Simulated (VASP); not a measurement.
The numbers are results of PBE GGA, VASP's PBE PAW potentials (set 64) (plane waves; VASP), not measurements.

The input files of a VASP run:

File KPOINTS:
```
Automatic mesh
0
Gamma
6 6 4
0 0 0
```

POSCAR:
```
Tm
1
    1.7777880000    -3.0792190000     0.0000000000
    1.7777880000     3.0792190000     0.0000000000
    0.0000000000     0.0000000000     5.5744200000
Tm
2
Direct
  0.3333330000   0.6666670000   0.2500000000
  0.6666670000   0.3333330000   0.7500000000
```

**INCAR**
```
! general
SYSTEM =Tm
PREC   =Accurate
ENCUT  =300
LREAL  =.False.
LASPH  =.True.

! electronic loop
EDIFF  =1E-6
NELM   =100
ALGO   =Normal
LMAXMIX=6

! smearing
ISMEAR =-1
SIGMA  =0.136

! functional
GGA    =PE

! spin
ISPIN  =2
MAGMOM =2*2.0

! ions
ISIF   =2

! output
LWAVE  =.False.
LCHARG =.False.
LORBIT =11
```

POTCAR, in this order: Tm (PBE.64 set). Program: vasp_std.

Gaps are read on the run's mesh, which can miss a band edge.

Q: What does the run give for the energy per atom (σ→0), cell moment, band gap (on the k-mesh)?

A: 
| Quantity | Value |
|---|---|
| energy per atom (σ→0) | -3.955 eV/atom |
| cell moment | 2.40 μB |
| band gap (on the k-mesh) | none (metal, semimetal or under 0.01 eV) |

### OSZICAR
```
...
DAV:  21    -0.832084300864E+01    0.43994E-04   -0.95385E-05  3775   0.203E-01    0.894E-02
DAV:  22    -0.832082728769E+01    0.15721E-04   -0.62336E-05  4001   0.140E-01    0.106E-01
DAV:  23    -0.832084530953E+01   -0.18022E-04   -0.36866E-05  3358   0.119E-01    0.668E-02
DAV:  24    -0.832086228513E+01   -0.16976E-04   -0.49452E-05  3052   0.195E-01    0.360E-02
DAV:  25    -0.832086383026E+01   -0.15451E-05   -0.10809E-05  3323   0.612E-02    0.261E-02
DAV:  26    -0.832086243506E+01    0.13952E-05   -0.67242E-06  2781   0.251E-02    0.269E-02
DAV:  27    -0.832086205497E+01    0.38009E-06   -0.69461E-07  1366   0.743E-03
   1 F= -.83208621E+01 E0= -.79090451E+01  d E =-.823634E+00  mag=     2.3959
```

The structure is a typed Tm crystal. The cell was not relaxed at this level. The run is ferromagnetic, without a Hubbard U or spin–orbit coupling. Plain PBE puts the 4f bands at the Fermi level, whereas in real Tm the 4f electrons are localised. The Fermi–Dirac smearing of 0.136 eV fills these bands fractionally and gives an entropy term of 0.82 eV per cell, so the σ→0 energy is only a rough extrapolation and the moment can depend on the smearing. The k-mesh is coarse (spacing up to 0.34 per Å, 2π included), so the numbers may not be converged in it. The run is one of a series of settings (KPOINTS 6×6×4 Γ-centred mesh against the base run), some of them coarse on purpose.
